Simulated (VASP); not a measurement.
All values below come from PBE GGA, VASP's PBE PAW potentials (set 64) (plane waves; VASP).

The input files of a VASP run:

### POSCAR
```
CsSnI3
1
    6.3035746580     0.0000000000    -0.0000000000
    0.0000000000     6.3035746580     0.0000000000
    0.0000000000     0.0000000000     6.3035746580
Cs Sn I
1 1 3
Direct
  0.0000000000   0.0000000000   0.0000000000
  0.5000000000   0.5000000000   0.5000000000
  0.5000000000   0.0000000000   0.5000000000
  0.0000000000   0.5000000000   0.5000000000
  0.5000000000   0.5000000000   0.0000000000
```

KPOINTS:
```
Automatic mesh
0
Gamma
3 3 3
0 0 0
```

### INCAR
```
! general
SYSTEM   =  CsSnI3
PREC     =  Accurate
ENCUT    =  520   ! plane-wave cut-off (eV)
LREAL    =  F
LASPH    =  T   ! aspherical one-centre terms

! electronic loop
EDIFF    =  1E-6
NELM     =  100
ALGO     =  Normal
LMAXMIX  =  4   ! l cut-off of mixed one-centre charges

! smearing
ISMEAR   =  0   ! Gaussian
SIGMA    =  0.05

! functional
GGA      =  PE   ! PBE

! ions
IBRION   =  2
NSW      =  60
ISIF     =  3   ! ions, shape and volume
EDIFFG   =  -0.02   ! ionic stop

! output
LWAVE    =  F
LCHARG   =  F
```

POTCAR, in this order: Cs_sv Sn_d I (PBE.64 set). Program: vasp_std.

What VASP printed:

### OSZICAR
```
       N       E                     dE             d eps       ncg     rms          rms(c)
DAV:   1     0.355503072538E+03    0.35550E+03   -0.18105E+04   208   0.153E+03
DAV:   2     0.333435904489E+02   -0.32216E+03   -0.31540E+03   240   0.307E+02
DAV:   3    -0.126757075369E+02   -0.46019E+02   -0.45858E+02   258   0.127E+02
DAV:   4    -0.144288224671E+02   -0.17531E+01   -0.17508E+01   236   0.290E+01
DAV:   5    -0.144873476911E+02   -0.58525E-01   -0.58521E-01   344   0.533E+00    0.407E+00
DAV:   6    -0.142248738329E+02    0.26247E+00   -0.48709E-01   244   0.376E+00    0.269E+00
DAV:   7    -0.142030337900E+02    0.21840E-01   -0.30782E-01   270   0.238E+00    0.104E+00
DAV:   8    -0.142068988537E+02   -0.38651E-02   -0.43573E-02   224   0.152E+00    0.250E-01
DAV:   9    -0.142068592522E+02    0.39602E-04   -0.57148E-03   264   0.563E-01    0.944E-02
DAV:  10    -0.142069640456E+02   -0.10479E-03   -0.69711E-04   242   0.171E-01    0.451E-02
DAV:  11    -0.142070449030E+02   -0.80857E-04   -0.38457E-04   248   0.117E-01    0.370E-02
DAV:  12    -0.142070439747E+02    0.92838E-06   -0.24612E-05   248   0.284E-02    0.235E-02
DAV:  13    -0.142070426784E+02    0.12963E-05   -0.22512E-06   220   0.988E-03    0.996E-03
DAV:  14    -0.142070419110E+02    0.76737E-06   -0.23103E-06   172   0.112E-02
   1 F= -.14207042E+02 E0= -.14207042E+02  d E =-.142070E+02
       N       E                     dE             d eps       ncg     rms          rms(c)
DAV:   1    -0.143481128334E+02   -0.14107E+00   -0.27816E+00   242   0.142E+01    0.195E+00
DAV:   2    -0.142441961700E+02    0.10392E+00   -0.17955E-01   248   0.371E+00    0.826E-01
DAV:   3    -0.142180920752E+02    0.26104E-01   -0.79203E-02   264   0.216E+00    0.334E-01
DAV:   4    -0.142173857456E+02    0.70633E-03   -0.17797E-03   216   0.279E-01    0.259E-01
DAV:   5    -0.142170091670E+02    0.37658E-03   -0.98441E-04   276   0.237E-01    0.611E-02
DAV:   6    -0.142170039125E+02    0.52545E-05   -0.12521E-04   234   0.108E-01    0.108E-02
DAV:   7    -0.142170056440E+02   -0.17315E-05   -0.10474E-05   218   0.181E-02    0.608E-03
DAV:   8    -0.142170052804E+02    0.36355E-06   -0.72885E-07   138   0.542E-03
   2 F= -.14217005E+02 E0= -.14217005E+02  d E =-.996337E-02
       N       E                     dE             d eps       ncg     rms          rms(c)
DAV:   1    -0.142435224421E+02   -0.26517E-01   -0.54194E-01   242   0.637E+00    0.855E-01
DAV:   2    -0.142234753708E+02    0.20047E-01   -0.34361E-02   250   0.163E+00    0.365E-01
DAV:   3    -0.142183957445E+02    0.50796E-02   -0.15364E-02   264   0.960E-01    0.145E-01
DAV:   4    -0.142182681372E+02    0.12761E-03   -0.34611E-04   216   0.124E-01    0.116E-01
DAV:   5    -0.142182038491E+02    0.64288E-04   -0.18746E-04   274   0.104E-01    0.272E-02
DAV:   6    -0.142182037769E+02    0.72200E-07   -0.26342E-05   234   0.494E-02    0.464E-03
DAV:   7    -0.142182040933E+02   -0.31641E-06   -0.18315E-06   132   0.805E-03
   3 F= -.14218204E+02 E0= -.14218204E+02  d E =-.111622E-01
```

**OUTCAR**
```
------------------------ aborting loop because EDIFF is reached ----------------------------------------
  FORCE on cell =-STRESS in cart. coord.  units (eV):
  Direction    XX          YY          ZZ          XY          YZ          ZX
  --------------------------------------------------------------------------------------
  Total       -0.0204782     -0.0204782     -0.0204782     -0.0000000      0.0000000     -0.0000000
  in kB       -0.1349795     -0.1349795     -0.1349795     -0.0000000      0.0000000     -0.0000000
  external PRESSURE =      -0.1349795 kB  Pullay stress =       0.0000000 kB
  volume of cell :      243.07
      direct lattice vectors                 reciprocal lattice vectors
     6.240865977 -0.000000000  0.000000000     0.160234173  0.000000000  0.000000000
    -0.000000000  6.240865977  0.000000000     0.000000000  0.160234173  0.000000000
    -0.000000000 -0.000000000  6.240865977    -0.000000000 -0.000000000  0.160234173
 POSITION                                       TOTAL-FORCE (eV/Angst)
 -----------------------------------------------------------------------------------
      0.00000      0.00000      0.00000        -0.000000      0.000000      0.000000
      3.12043      3.12043      3.12043         0.000000     -0.000000      0.000000
      3.12043     -0.00000      3.12043        -0.000000      0.000000      0.000000
     -0.00000      3.12043      3.12043        -0.000000      0.000000      0.000000
      3.12043      3.12043      0.00000        -0.000000      0.000000      0.000000
 -----------------------------------------------------------------------------------
    total drift:                                0.000000     -0.000000     -0.000000
  FREE ENERGIE OF THE ION-ELECTRON SYSTEM (eV)
  ---------------------------------------------------
  free  energy   TOTEN  =       -14.2182040933 eV

  energy  without entropy=      -14.2182040933  energy(sigma->0) =      -14.21820409

 reached required accuracy - stopping structural energy minimisation
```
(Selected blocks of OUTCAR.)

### CONTCAR
```
CsSnI3
   1.00000000000000
     6.2408659768034509   -0.0000000000000000    0.0000000000000000
    -0.0000000000000000    6.2408659768034509    0.0000000000000000
    -0.0000000000000000   -0.0000000000000000    6.2408659768034509
  Cs              Sn              I
     1     1     3
Direct
     0.0000000000000000    0.0000000000000000    0.0000000000000000
     0.5000000000000000    0.5000000000000000    0.5000000000000000
     0.5000000000000000    0.0000000000000000    0.5000000000000000
     0.0000000000000000    0.5000000000000000    0.5000000000000000
     0.5000000000000000    0.5000000000000000    0.0000000000000000
```

Energy and stress use the plane-wave basis of the starting cell.

The compound is CsSnI3 in the cubic perovskite structure, the ideal cubic form; the compound distorts at low or room temperature. This run relaxes it. Symmetry was kept, so distortions that lower it aren't found. The start is the result of an earlier pass. The 3×3×3 mesh is coarse and misses the R point, where the band edges of this cubic perovskite lie, so the relaxed lattice constant isn't converged with k-points: check it on a denser mesh before use.
